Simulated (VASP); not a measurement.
# From an unnamed-code input to VASP: LuScO$_{3}$ (strained cubic perovskite)

Unnamed-code input

```yaml
crystal:
  lattice:
    - [4.1242209389, 0.0, 0.0]
    - [0.0, 4.1242209389, 0.0]
    - [0.0, 0.0, 3.911788773]
  atoms:
    - { symbol: Lu, position: [0.0, 0.0, 0.0] }
    - { symbol: Sc, position: [0.5, 0.5, 0.5] }
    - { symbol: O, position: [0.5, 0.5, 0.0] }
    - { symbol: O, position: [0.5, 0.0, 0.5] }
    - { symbol: O, position: [0.0, 0.5, 0.5] }
kpoints:
  mp_grid: { grid: [6, 6, 6] }
  band_path:
    path: [[0.0, 0.0, 0.0], [0.0, 0.5, 0.0], [0.5, 0.5, 0.0], [0.5, 0.5, 0.5]]
    npoints: 1
hamiltonian:
  xc: pbe
scf:
  occupations: { method: fermi_dirac, width: 0.02 }
  n_extra_bands: 5
output:
  forces: true
  stress: true
  eigenvalues: true
  write_density: true
  write_potential: true
  elf: true
  volumetric_format: npy
```

**Question.** Write VASP inputs for this cell and level of theory.

**Answer.** 

INCAR

```
LELF = .TRUE.
ISIF = 2
NELM = 120
GGA = PE
ENCUT = 520
NBANDS = 27
ISMEAR = -1
EDIFF = 1E-7
PREC = Accurate
NSW = 0
SIGMA = 0.02
LREAL = .FALSE.
LCHARG = .TRUE.
LASPH = .TRUE.
IBRION = -1
LWAVE = .FALSE.
```

KPOINTS

```
KPOINTS created by Atomic Simulation Environment
0
Gamma
6 6 6
0 0 0
```

KPOINTS_OPT

```
special points
4
Reciprocal
0.0000000000 0.0000000000 0.0000000000 1
0.0000000000 0.5000000000 0.0000000000 1
0.5000000000 0.5000000000 0.0000000000 1
0.5000000000 0.5000000000 0.5000000000 1
```

POSCAR

```
Lu Sc O
 1.0000000000000000
     4.1242209388999997    0.0000000000000000    0.0000000000000000
     0.0000000000000000    4.1242209388999997    0.0000000000000000
     0.0000000000000000    0.0000000000000000    3.9117887730000001
 Lu  Sc  O
   1   1   3
Cartesian
  0.0000000000000000  0.0000000000000000  0.0000000000000000
  2.0621104694499994  2.0621104694499994  1.9558943865000000
  2.0621104694499994  2.0621104694499994  0.0000000000000000
  2.0621104694499994  0.0000000000000000  1.9558943865000000
  0.0000000000000000  2.0621104694499994  1.9558943865000000
```

VASP ran with the recommended PBE PAW datasets (38 valence electrons in the cell). Other inputs would serve too.

```tsv
	unnamed code	VASP
gap between bands v and c	1.74 eV	1.68 eV
least direct gap	1.74 eV	1.68 eV
pressure	-5.4 GPa	-5.7 GPa
```

Each program uses its own PAW datasets. VASP's cell holds 38 valence electrons and the unnamed code's 54. The unnamed code's stress includes a Pulay correction; VASP's doesn't.

Run time: the PBE single point behind this (5 atoms in its input) took 53 s of wall time on one MPI rank of Intel Xeon Platinum 8488C. Command: `mpirun -np 1 vasp_std`. The host was shared with other jobs, which can slow a run.
